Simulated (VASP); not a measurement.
These are PBEsol GGA, VASP's PBE PAW potentials (set 64) (plane waves; VASP 6.6.1) values and carry that method's errors.

VASP input:

**POSCAR**
```
Ag2O
1
    4.6279830000     0.0000000000     0.0000000000
    0.0000000000     4.6279830000     0.0000000000
    0.0000000000     0.0000000000     4.6279830000
Ag O
4 2
Direct
  0.7500000000   0.2500000000   0.7500000000
  0.2500000000   0.7500000000   0.7500000000
  0.7500000000   0.7500000000   0.2500000000
  0.2500000000   0.2500000000   0.2500000000
  0.0000000000   0.0000000000   0.0000000000
  0.5000000000   0.5000000000   0.5000000000
```

KPOINTS:
```
Automatic mesh
0
Gamma
4 4 4
0 0 0
```

### INCAR
```
PREC=Accurate
LREAL=F   ! projection in real space or not
LWAVE=F
GGA=PS   ! PBEsol
ENCUT=400   ! plane-wave cut-off (eV)
NELM=100   ! most electronic steps
SYSTEM=Ag2O
EDIFF=1E-6
LMAXMIX=4   ! l cut-off of mixed one-centre charges
SIGMA=0.05
LCHARG=F
LASPH=T
ISMEAR=-1   ! Fermi-Dirac
ALGO=Normal   ! blocked Davidson
ISIF=2   ! forces and stress, cell fixed
```

POTCAR, in this order: Ag O (PBE.64 set). Program: vasp_std.

At this cut-off the stress carries a Pulay error, which pulls relaxed volumes low.

Q: What does the run give for the energy per atom (σ→0), pressure, band gap (on the k-mesh)?

A: 
```yaml
energy per atom (σ→0): -3986 meV/atom
band gap (on the k-mesh): 0.09 eV
pressure: 2.67 GPa
```

File OSZICAR:
```
...
DAV:   8    -0.240223598916E+02   -0.67859E-01   -0.12076E+00   721   0.571E+00    0.376E+00
DAV:   9    -0.239198886312E+02    0.10247E+00   -0.27313E-01   839   0.327E+00    0.113E+00
DAV:  10    -0.239157537710E+02    0.41349E-02   -0.51532E-02   691   0.123E+00    0.138E-01
DAV:  11    -0.239158313998E+02   -0.77629E-04   -0.50171E-04   720   0.138E-01    0.102E-01
DAV:  12    -0.239158430474E+02   -0.11648E-04   -0.33036E-05   755   0.435E-02    0.422E-02
DAV:  13    -0.239158367612E+02    0.62862E-05   -0.27939E-05   803   0.437E-02    0.518E-03
DAV:  14    -0.239158370930E+02   -0.33171E-06   -0.43015E-06   583   0.108E-02
   1 F= -.23915837E+02 E0= -.23914111E+02  d E =-.345240E-02
```

The structure is a typed Ag2O crystal (Pn-3m). The cell was not relaxed at this level: its lattice was scaled by 0.98 from the typed one before the run, and held fixed.
